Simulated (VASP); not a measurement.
Computed with PBE GGA with D3 dispersion (zero damping), VASP's PBE PAW potentials (set 64) (plane waves; VASP).

A VASP calculation is set up with these files.

File POSCAR:
```
Na
1
   -2.0824669938     2.0824669938     2.0824669938
    2.0824669938    -2.0824669938     2.0824669938
    2.0824669938     2.0824669938    -2.0824669938
Na
1
Direct
  0.0000000000   0.0000000000   0.0000000000
```

**INCAR**
```
# general
SYSTEM=Na
PREC  =Accurate
ENCUT =520
LREAL =.FALSE.
LASPH =.TRUE.
ICHARG=11   # fixed density

# electronic loop
EDIFF =1E-7   # SCF stop (eV)
NELM  =100   # most electronic steps
ALGO  =Normal   # blocked Davidson

# smearing
ISMEAR=0
SIGMA =0.05

# functional
GGA   =PE   # PBE
IVDW  =11   # D3, zero damping

# output
LWAVE =.FALSE.
LCHARG=.FALSE.
LORBIT=11   # lm-projected
```

File KPOINTS:
```
k-points along high-symmetry lines
15
Line-mode
Reciprocal
  0.000000   0.000000   0.000000 ! GAMMA
  0.500000  -0.500000   0.500000 ! H

  0.500000  -0.500000   0.500000 ! H
  0.000000  -0.000000   0.500000 ! N

  0.000000  -0.000000   0.500000 ! N
  0.000000   0.000000   0.000000 ! GAMMA

  0.000000   0.000000   0.000000 ! GAMMA
  0.250000   0.250000   0.250000 ! P

  0.250000   0.250000   0.250000 ! P
  0.500000  -0.500000   0.500000 ! H

  0.250000   0.250000   0.250000 ! P
  0.000000  -0.000000   0.500000 ! N
```

POTCAR, in this order: Na_pv (PBE.64 set). Program: vasp_std. Read from the step before: CHGCAR.

Output of the run:

File OUTCAR:
```
 ion  position               nearest neighbor table
   1  0.000  0.000  0.000-
  LATTYP: Found a body centered cubic cell.
 ALAT       =     4.1649339876
 Subroutine PRICEL returns:
 Original cell was already a primitive cell.
 Subroutine GETGRP returns: Found 48 space group operations
The static configuration has the point symmetry O_h .
The dynamic configuration has the point symmetry O_h .
 Subroutine INISYM returns: Found 48 space group operations
   k-points           NKPTS =     90   k-points in BZ     NKDIM =     90   number of bands    NBANDS=      7
   number of dos      NEDOS =    301   number of ions     NIONS =      1
   total plane-waves  NPLWV =  21952
   dimension x,y,z NGX =    28 NGY =   28 NGZ =   28
   dimension x,y,z NGXF=    56 NGYF=   56 NGZF=   56
   ions per type =               1
   PREC   = accura    normal or accurate (medium, high low for compatibility)
   ISTART =      0    job   : 0-new  1-cont  2-samecut
   ICHARG =     11    charge: 1-file 2-atom 10-const
   ISPIN  =      1    spin polarized calculation?
   LNONCOLLINEAR =      F non collinear calculations
   LSORBIT =      F    spin-orbit coupling
   INIWAV =      1    electr: 0-lowe 1-rand  2-diag
   ENCUT  =  520.0 eV  38.22 Ry    6.18 a.u.   6.71  6.71  6.71*2*pi/ulx,y,z
   NELM   =    100;   NELMIN=  2; NELMDL= -5     # of ELM steps
...
```

### OSZICAR
```
       N       E                     dE             d eps       ncg     rms          rms(c)
DAV:   1     0.205098823603E+02    0.20510E+02   -0.39584E+03  1260   0.826E+02
DAV:   2    -0.101783148729E+01   -0.21528E+02   -0.21517E+02  1295   0.139E+02
DAV:   3    -0.143639036256E+01   -0.41856E+00   -0.41856E+00  1701   0.276E+01
DAV:   4    -0.143933556049E+01   -0.29452E-02   -0.29452E-02  1589   0.200E+00
DAV:   5    -0.143938136220E+01   -0.45802E-04   -0.45802E-04  1589   0.215E-01
DAV:   6    -0.143938250796E+01   -0.11458E-05   -0.11458E-05  1547   0.296E-02
DAV:   7    -0.143938253939E+01   -0.31427E-07   -0.31409E-07  1533   0.452E-03
   1 F= -.15981730E+01 E0= -.15978424E+01  d E =-.661079E-03
```

### OUTCAR
```
 val. band max:        1.3299783789   @ k =   0.0714   0.0714   0.4286

 cond. band min:       1.3504219344   @ k =   0.1071  -0.1071   0.5000



 k-point     1 :       0.0000    0.0000    0.0000
  band No.  band energies     occupation
      1     -24.4772      2.00000
      2     -24.4772      2.00000
      3     -24.4772      2.00000
      4      -2.9285      2.00000
      5      12.3062      0.00000
      6      12.3062      0.00000
      7      12.3062      0.00000

 k-point     2 :       0.0357   -0.0357    0.0357
  band No.  band energies     occupation
      1     -24.4779      2.00000
      2     -24.4776      2.00000
      3     -24.4776      2.00000
      4      -2.8826      2.00000
      5      11.7904      0.00000
      6      11.7904      0.00000
      7      12.3504      0.00000

 k-point     3 :       0.0714   -0.0714    0.0714
  band No.  band energies     occupation
      1     -24.4797      2.00000
      2     -24.4785      2.00000
      3     -24.4785      2.00000
      4      -2.7454      2.00000
      5      10.9202      0.00000
      6      10.9202      0.00000
      7      11.3003      0.00000

 k-point     4 :       0.1071   -0.1071    0.1071
  band No.  band energies     occupation
      1     -24.4827      2.00000
      2     -24.4801      2.00000
      3     -24.4801      2.00000
      4      -2.5175      2.00000
      5      10.0519      0.00000
      6      10.0519      0.00000
      7      10.2927      0.00000

 k-point     5 :       0.1429   -0.1429    0.1429
  band No.  band energies     occupation
      1     -24.4862      2.00000
      2     -24.4822      2.00000
      3     -24.4822      2.00000
      4      -2.2003      2.00000
      5       9.2429      0.00000
      6       9.2429      0.00000
      7       9.3701      0.00000

 k-point     6 :       0.1786   -0.1786    0.1786
  band No.  band energies     occupation
      1     -24.4901      2.00000
      2     -24.4848      2.00000
...
```

The density is held fixed in this step, so its total energy and stress have no physical meaning.

The band edges printed in OUTCAR are no real gap: Na is a metal, and the small difference between them only reflects the spacing of the k-points along the path.

The crystal is Na in the bcc structure. It was relaxed first, which changed the volume by -7 %.
